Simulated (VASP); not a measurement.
Computed with PBE GGA, VASP's PBE PAW potentials (set 64) (plane waves; VASP 6.6.1).

VASP ran on this input.

File KPOINTS:
```
Automatic mesh
0
gamma
 1 1 1
```

File POSCAR:
```
Zn33Se32
1
   11.4825331920     0.0000000000     0.0000000000
    0.0000000000    11.4825331920     0.0000000000
   -0.0000000000    -0.0000000000    11.4825331920
Zn Se
33 32
Direct
  0.5000000000   0.0000000000   0.0000000000
  0.7500000000   0.2500000000   0.0000000000
  0.7500000000   0.0000000000   0.2500000000
  0.0000000000   0.0000000000   0.0000000000
  0.2500000000   0.2500000000   0.0000000000
  0.5000000000   0.5000000000   0.0000000000
  0.7500000000   0.7500000000   0.0000000000
  0.2500000000   0.0000000000   0.2500000000
  0.4978580000   0.2462030000   0.2537670000
  0.7500000000   0.5000000000   0.2500000000
  0.5000000000   0.0000000000   0.5000000000
  0.7500000000   0.2500000000   0.5000000000
  0.7500000000   0.0000000000   0.7500000000
  0.0000000000   0.5000000000   0.0000000000
  0.2500000000   0.7500000000   0.0000000000
  0.0000000000   0.2500000000   0.2500000000
  0.2472600000   0.5019780000   0.2510360000
  0.5000000000   0.7500000000   0.2500000000
  0.0000000000   0.0000000000   0.5000000000
  0.2535020000   0.2492960000   0.5004590000
  0.4995310000   0.4975700000   0.5034010000
  0.7500000000   0.7500000000   0.5000000000
  0.2500000000   0.0000000000   0.7500000000
  0.5000000000   0.2500000000   0.7500000000
  0.7500000000   0.5000000000   0.7500000000
  0.0000000000   0.7500000000   0.2500000000
  0.0000000000   0.5000000000   0.5000000000
  0.2500000000   0.7500000000   0.5000000000
  0.0000000000   0.2500000000   0.7500000000
  0.2500000000   0.5000000000   0.7500000000
  0.5000000000   0.7500000000   0.7500000000
  0.0000000000   0.7500000000   0.7500000000
  0.3760800000   0.3774440000   0.3753860000
  0.6250000000   0.1250000000   0.1250000000
  0.8750000000   0.3750000000   0.1250000000
  0.8750000000   0.1250000000   0.3750000000
  0.1250000000   0.1250000000   0.1250000000
  0.3740090000   0.3735490000   0.1251170000
  0.6250000000   0.6250000000   0.1250000000
  0.8750000000   0.8750000000   0.1250000000
  0.3712600000   0.1208730000   0.3719350000
  0.6254110000   0.3791210000   0.3785040000
  0.8750000000   0.6250000000   0.3750000000
  0.6250000000   0.1250000000   0.6250000000
  0.8750000000   0.3750000000   0.6250000000
  0.8750000000   0.1250000000   0.8750000000
  0.1250000000   0.6250000000   0.1250000000
  0.3750000000   0.8750000000   0.1250000000
  0.1260370000   0.3729310000   0.3765410000
  0.3759330000   0.6266830000   0.3753560000
  0.6250000000   0.8750000000   0.3750000000
  0.1250000000   0.1250000000   0.6250000000
  0.3760700000   0.3791300000   0.6264600000
  0.6250000000   0.6250000000   0.6250000000
  0.8750000000   0.8750000000   0.6250000000
  0.3750000000   0.1250000000   0.8750000000
  0.6250000000   0.3750000000   0.8750000000
  0.8750000000   0.6250000000   0.8750000000
  0.1250000000   0.8750000000   0.3750000000
  0.1250000000   0.6250000000   0.6250000000
  0.3750000000   0.8750000000   0.6250000000
  0.1250000000   0.3750000000   0.8750000000
  0.3750000000   0.6250000000   0.8750000000
  0.6250000000   0.8750000000   0.8750000000
  0.1250000000   0.8750000000   0.8750000000
```

INCAR:
```
SYSTEM = Zn33Se32
PREC = Normal; ENCUT = 400; LREAL = Auto
LASPH = .TRUE.; ISYM = 0; NELECT = 590.0
EDIFF = 1E-5; NELM = 100; NELMIN = 4
ALGO = Fast; LMAXMIX = 4
ISMEAR = 0; SIGMA = 0.05
GGA = PE
IBRION = 2; NSW = 60; ISIF = 2
EDIFFG = -0.03
LWAVE = .FALSE.; LCHARG = .FALSE.
```

POTCAR, in this order: Zn Se (PBE.64 set). Program: vasp_gam.

What VASP printed:

File OSZICAR:
```
       N       E                     dE             d eps       ncg     rms          rms(c)
DAV:   1     0.722666690110E+04    0.72267E+04   -0.22543E+05   708   0.185E+03
DAV:   2     0.139080996775E+04   -0.58359E+04   -0.56673E+04   708   0.512E+02
DAV:   3    -0.200328059808E+02   -0.14108E+04   -0.13104E+04   774   0.202E+02
DAV:   4    -0.188456335362E+03   -0.16842E+03   -0.16511E+03   800   0.702E+01
DAV:   5    -0.193682348110E+03   -0.52260E+01   -0.51888E+01   784   0.114E+01    0.289E+01
RMM:   6    -0.184408695543E+03    0.92737E+01   -0.26922E+01   708   0.109E+01    0.215E+01
RMM:   7    -0.183755995464E+03    0.65270E+00   -0.11078E+01   708   0.594E+00    0.580E+00
RMM:   8    -0.183885545564E+03   -0.12955E+00   -0.16952E+00   717   0.237E+00    0.275E+00
RMM:   9    -0.183813024557E+03    0.72521E-01   -0.56389E-01   708   0.180E+00    0.171E+00
RMM:  10    -0.183799956862E+03    0.13068E-01   -0.12351E-01   710   0.960E-01    0.266E-01
RMM:  11    -0.183802963804E+03   -0.30069E-02   -0.22644E-02   732   0.244E-01    0.304E-01
RMM:  12    -0.183802742480E+03    0.22132E-03   -0.73511E-03   712   0.223E-01    0.544E-02
RMM:  13    -0.183802731149E+03    0.11331E-04   -0.85762E-04   730   0.526E-02    0.344E-02
RMM:  14    -0.183802745949E+03   -0.14800E-04   -0.20967E-04   716   0.299E-02    0.226E-02
RMM:  15    -0.183802747818E+03   -0.18694E-05   -0.54640E-05   613   0.177E-02
   1 F= -.18380275E+03 E0= -.18380275E+03  d E =-.183803E+03
       N       E                     dE             d eps       ncg     rms          rms(c)
DAV:   1    -0.183950813841E+03   -0.14807E+00   -0.40713E+01   760   0.974E+00    0.145E+00
RMM:   2    -0.184004699304E+03   -0.53885E-01   -0.60423E-01   708   0.131E+00    0.539E-01
RMM:   3    -0.184010508228E+03   -0.58089E-02   -0.77307E-02   716   0.469E-01    0.356E-01
RMM:   4    -0.184011153859E+03   -0.64563E-03   -0.14039E-02   739   0.234E-01    0.261E-01
RMM:   5    -0.184010985157E+03    0.16870E-03   -0.28849E-03   708   0.107E-01    0.803E-02
RMM:   6    -0.184011047593E+03   -0.62436E-04   -0.67982E-04   717   0.420E-02    0.361E-02
RMM:   7    -0.184011035384E+03    0.12210E-04   -0.15424E-04   595   0.211E-02    0.182E-02
RMM:   8    -0.184011037887E+03   -0.25036E-05   -0.63000E-05   541   0.128E-02
   2 F= -.18401104E+03 E0= -.18401104E+03  d E =-.208290E+00
       N       E                     dE             d eps       ncg     rms          rms(c)
DAV:   1    -0.184032068101E+03   -0.21033E-01   -0.39691E+01   728   0.965E+00    0.140E+00
RMM:   2    -0.184080368644E+03   -0.48301E-01   -0.54624E-01   708   0.129E+00    0.482E-01
RMM:   3    -0.184085240456E+03   -0.48718E-02   -0.67307E-02   713   0.459E-01    0.337E-01
RMM:   4    -0.184085703863E+03   -0.46341E-03   -0.11368E-02   730   0.223E-01    0.253E-01
RMM:   5    -0.184085538226E+03    0.16564E-03   -0.25315E-03   708   0.102E-01    0.733E-02
RMM:   6    -0.184085592998E+03   -0.54771E-04   -0.57370E-04   716   0.400E-02    0.336E-02
RMM:   7    -0.184085580446E+03    0.12552E-04   -0.13249E-04   603   0.200E-02    0.170E-02
RMM:   8    -0.184085583133E+03   -0.26872E-05   -0.57716E-05   541   0.125E-02
   3 F= -.18408558E+03 E0= -.18408558E+03  d E =-.282835E+00
       N       E                     dE             d eps       ncg     rms          rms(c)
DAV:   1    -0.184085836731E+03   -0.25628E-03   -0.38825E-01   776   0.957E-01    0.134E-01
RMM:   2    -0.184086275661E+03   -0.43893E-03   -0.49731E-03   708   0.117E-01    0.469E-02
RMM:   3    -0.184086324703E+03   -0.49042E-04   -0.63446E-04   694   0.422E-02    0.291E-02
RMM:   4    -0.184086329596E+03   -0.48931E-05   -0.10778E-04   608   0.204E-02    0.212E-02
RMM:   5    -0.184086328407E+03    0.11891E-05   -0.22132E-05   455   0.987E-03
   4 F= -.18408633E+03 E0= -.18408633E+03  d E =-.283581E+00
       N       E                     dE             d eps       ncg     rms          rms(c)
DAV:   1    -0.184113962354E+03   -0.27633E-01   -0.81476E+00   736   0.494E+00    0.715E-01
RMM:   2    -0.184128028504E+03   -0.14066E-01   -0.15702E-01   708   0.662E-01    0.249E-01
RMM:   3    -0.184129543098E+03   -0.15146E-02   -0.18916E-02   708   0.244E-01    0.184E-01
RMM:   4    -0.184129610189E+03   -0.67091E-04   -0.28738E-03   727   0.113E-01    0.132E-01
RMM:   5    -0.184129561155E+03    0.49034E-04   -0.70819E-04   710   0.562E-02    0.406E-02
RMM:   6    -0.184129576362E+03   -0.15206E-04   -0.13419E-04   667   0.202E-02    0.208E-02
RMM:   7    -0.184129571132E+03    0.52295E-05   -0.52073E-05   543   0.107E-02
   5 F= -.18412957E+03 E0= -.18412957E+03  d E =-.432427E-01
       N       E                     dE             d eps       ncg     rms          rms(c)
DAV:   1    -0.184124100318E+03    0.54760E-02   -0.14354E+01   736   0.655E+00    0.943E-01
RMM:   2    -0.184148824481E+03   -0.24724E-01   -0.27549E-01   708   0.876E-01    0.320E-01
RMM:   3    -0.184151484919E+03   -0.26604E-02   -0.33096E-02   708   0.323E-01    0.246E-01
RMM:   4    -0.184151603718E+03   -0.11880E-03   -0.50559E-03   729   0.151E-01    0.178E-01
RMM:   5    -0.184151513357E+03    0.90362E-04   -0.12636E-03   710   0.744E-02    0.519E-02
RMM:   6    -0.184151540006E+03   -0.26649E-04   -0.23448E-04   715   0.268E-02    0.275E-02
RMM:   7    -0.184151530105E+03    0.99005E-05   -0.92737E-05   558   0.142E-02
   6 F= -.18415153E+03 E0= -.18415153E+03  d E =-.652017E-01
       N       E                     dE             d eps       ncg     rms          rms(c)
DAV:   1    -0.184151544861E+03   -0.48552E-05   -0.15122E-01   784   0.671E-01    0.969E-02
RMM:   2    -0.184151808491E+03   -0.26363E-03   -0.28883E-03   708   0.901E-02    0.319E-02
RMM:   3    -0.184151836586E+03   -0.28095E-04   -0.35136E-04   702   0.333E-02    0.251E-02
RMM:   4    -0.184151837808E+03   -0.12219E-05   -0.54893E-05   545   0.155E-02
   7 F= -.18415184E+03 E0= -.18415184E+03  d E =-.655094E-01
       N       E                     dE             d eps       ncg     rms          rms(c)
DAV:   1    -0.184157357166E+03   -0.55206E-02   -0.50877E+00   752   0.392E+00    0.284E-01
RMM:   2    -0.184159472318E+03   -0.21152E-02   -0.25354E-02   708   0.328E-01    0.114E-01
RMM:   3    -0.184159711178E+03   -0.23886E-03   -0.35971E-03   712   0.115E-01    0.692E-02
RMM:   4    -0.184159715990E+03   -0.48125E-05   -0.61029E-04   728   0.574E-02    0.526E-02
RMM:   5    -0.184159698324E+03    0.17666E-04   -0.15680E-04   708   0.259E-02    0.169E-02
RMM:   6    -0.184159701552E+03   -0.32275E-05   -0.43549E-05   485   0.106E-02
   8 F= -.18415970E+03 E0= -.18415970E+03  d E =-.786374E-02
       N       E                     dE             d eps       ncg     rms          rms(c)
DAV:   1    -0.184160114351E+03   -0.41603E-03   -0.67729E-01   776   0.143E+00    0.104E-01
RMM:   2    -0.184160411462E+03   -0.29711E-03   -0.34747E-03   708   0.121E-01    0.415E-02
RMM:   3    -0.184160444858E+03   -0.33397E-04   -0.48421E-04   711   0.427E-02    0.266E-02
RMM:   4    -0.184160445548E+03   -0.69002E-06   -0.85371E-05   715   0.215E-02
   9 F= -.18416045E+03 E0= -.18416045E+03  d E =-.860774E-02
       N       E                     dE             d eps       ncg     rms          rms(c)
DAV:   1    -0.184160873213E+03   -0.42835E-03   -0.25211E-01   728   0.878E-01    0.124E-01
RMM:   2    -0.184161263449E+03   -0.39024E-03   -0.43712E-03   708   0.119E-01    0.381E-02
RMM:   3    -0.184161304720E+03   -0.41271E-04   -0.53513E-04   708   0.434E-02    0.310E-02
RMM:   4    -0.184161307643E+03   -0.29238E-05   -0.85478E-05   662   0.203E-02
  10 F= -.18416131E+03 E0= -.18416131E+03  d E =-.862095E-03
```

### OUTCAR
```
------------------------ aborting loop because EDIFF is reached ----------------------------------------
  FORCE on cell =-STRESS in cart. coord.  units (eV):
  Direction    XX          YY          ZZ          XY          YZ          ZX
  --------------------------------------------------------------------------------------
  Total       30.4120693     30.3425131     30.3840311      0.0070575     -0.0082894      0.0325456
  in kB       32.1842524     32.1106430     32.1545803      0.0074687     -0.0087725      0.0344421
  external PRESSURE =      32.1498252 kB  Pullay stress =       0.0000000 kB
  volume of cell :     1513.96
      direct lattice vectors                 reciprocal lattice vectors
    11.482533192  0.000000000  0.000000000     0.087088797  0.000000000  0.000000000
     0.000000000 11.482533192  0.000000000     0.000000000  0.087088797  0.000000000
     0.000000000  0.000000000 11.482533192     0.000000000  0.000000000  0.087088797
  FREE ENERGIE OF THE ION-ELECTRON SYSTEM (eV)
  ---------------------------------------------------
  free  energy   TOTEN  =      -184.1613076435 eV

  energy  without entropy=     -184.1613076435  energy(sigma->0) =     -184.16130764

 reached required accuracy - stopping structural energy minimisation
```
(Selected blocks of OUTCAR.)

**CONTCAR**
```
Zn33Se32
   1.00000000000000
    11.4825331920000000    0.0000000000000000    0.0000000000000000
     0.0000000000000000   11.4825331920000000    0.0000000000000000
     0.0000000000000000    0.0000000000000000   11.4825331920000000
  Zn              Se
    33    32
Direct
     0.5002051920463941    0.9992828013754473    0.9991400925856583
     0.7508897425597941    0.2498940319527063    0.9992314819917162
     0.7508674356885893    0.9991772797600801    0.2497985354818793
     0.9999549053528232    0.0001340824396293    0.9999477426560170
     0.2489031662686685    0.2488595349733862    0.9970275859899667
     0.5010119183887625    0.5009430808952975    0.9973072270831169
     0.7498371719661651    0.7498769975635348    0.0000764162967950
     0.2476956290316165    0.9956858662896534    0.2478183571503547
     0.5038961211687637    0.2444187855145776    0.2477815459398716
     0.7531200532655031    0.5013773302521056    0.2486509396612287
     0.5015364755855228    0.9962978429482378    0.5015639231721895
     0.7534794149950503    0.2486281599131377    0.5014695417652618
     0.7497777267826402    0.0001982604682891    0.7497713626409570
     0.9988697249967834    0.5000490554181782    0.9990831535867706
     0.2499721669056736    0.7510085566379200    0.9989270829194836
     0.9967863306550240    0.2487124478324024    0.2487890199604327
     0.2440803193655024    0.5046748614292712    0.2461990035234479
     0.5014971148668408    0.7530283728562845    0.2486310419523533
     0.9991007102227027    0.9993209716095022    0.5002181892755282
     0.2479012133901845    0.2455519348595723    0.5049124022357845
     0.5044045059609141    0.5045622070973773    0.5062226277302401
     0.7511766880273070    0.7511287948458294    0.4999457096412380
     0.2497349228564290    0.9991657913723500    0.7509275835343008
     0.5017193380332485    0.2483581228543002    0.7538096391462406
     0.7510869840597859    0.5000095017044229    0.7512147257965259
     0.9987583315997615    0.7509879201490598    0.2499170322360846
     0.9967337217724194    0.5012477164869454    0.5013845153260229
     0.2486178170884250    0.7532814133420563    0.5015096692860648
     0.9991304630413066    0.2498020118542505    0.7508983120288587
     0.2479586413993929    0.5019626225021702    0.7540547964120484
     0.4999847384416903    0.7511796740685344    0.7512419486479170
     0.0000267682860233    0.7499805696859906    0.7498522237925744
     0.3752006499903638    0.3759553462688184    0.3750385700113709
     0.6268633737729407    0.1231751463454237    0.1232383158810107
     0.8749799061318869    0.3750112769581310    0.1235316344705456
     0.8749783762051313    0.1233841188589336    0.3749987560218635
     0.1248941890123258    0.1251197244816363    0.1249130009885031
     0.3747925574815520    0.3749207837336238    0.1179853573057786
     0.6249091405981722    0.6248566401327913    0.1250083266543261
     0.8748960324751860    0.8750551028861583    0.1244597420707636
     0.3744485430610690    0.1154454672993978    0.3750499087661905
     0.6331966662541793    0.3751982332928229    0.3755388359797258
     0.8749852106399721    0.6265006210416696    0.3750100670920951
     0.6248849793498321    0.1250794397005337    0.6248770597781100
     0.8750245780542950    0.3749947073751998    0.6267519517781274
     0.8748677937511810    0.1245297515959596    0.8749573949182571
     0.1224391889048983    0.6275416303565922    0.1225507489877920
     0.3751321295609698    0.8748170283611988    0.1232750280562913
     0.1170285611655173    0.3745273840608143    0.3756859939638233
     0.3750571008511564    0.6330631521095531    0.3753120091123895
     0.6266812973472837    0.8749261788291857    0.3749342798809175
     0.1232217064028684    0.1231921821082431    0.6269395185203975
     0.3750776278175263    0.3753623688453500    0.6344389020190343
     0.6277007970574727    0.6277909506217112    0.6278842556533920
     0.8750420534033995    0.8751591982688337    0.6255101668022789
     0.3749379142446894    0.1233739587270084    0.8750986035765798
     0.6266287921875957    0.3750460359853250    0.8752366409299231
     0.8750488070940438    0.6255586932189291    0.8750571109418589
     0.1231182475910094    0.8747684158503053    0.3751417303949430
     0.1249327641316723    0.6250000283160045    0.6249364404329965
     0.3749318263415701    0.8749532164567024    0.6267860073217171
     0.1232706875960191    0.3749238424585837    0.8752092954780154
     0.3750853983869830    0.6265827940406199    0.8752097301630276
     0.6255196036458242    0.8751645369320967    0.8751004980677924
     0.1244590454216991    0.8750134435293490    0.8749726885332331
```

The cell is charged, with a uniform compensating background. The supercell is sampled at Γ alone, which is coarse: total energies, pressure and levels can be off, energies of defects by several tenths of an eV.

The cell is a supercell with a defect, built from ZnSe (zinc blende): Zn_i, charge -2. Interstitial zinc is a donor, so this is a hypothetical charge state: the two electrons added to the neutral cell go into a state like the host's conduction band, not into a deep acceptor level. The run is not spin-polarised, so no state with unpaired spins was tried.
